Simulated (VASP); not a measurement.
Consider the following.

```
VN
1.0
    0.00000     2.03210     2.03210
    2.03210     0.00000     2.03210
    2.03210     2.03210     0.00000
V N
1 1
Cartesian
  0.00000   0.00000   0.00000
  2.03210   2.03210   2.03210
```

All values below come from r2SCAN meta-GGA, VASP's PBE PAW potentials (set 64) (plane waves; VASP 6.6.1). Settings: 520 eV cut-off, 15×15×15 Γ-centred mesh, first-order Methfessel-Paxton smearing of 0.10 eV, potentials V_sv N.

**Question.** Predict the energy per atom (σ→0), pressure, band gap (on the k-mesh) with the smallest direct gap where there is one.

**Answer.** 
```json
{
  "band gap (on the k-mesh)": "none (metal, semimetal or under 0.01 eV)",
  "energy per atom (σ→0)": "-12792 meV/atom",
  "pressure": "10.87 GPa"
}
```

The compound is VN in the rock salt structure, which distorts at low temperature. This cell is one point of a volume scan, at 0.97 of the reference volume. The run is not spin-polarised, so no magnetic state was tried. VASP warned that the highest band is occupied, so more bands are needed.
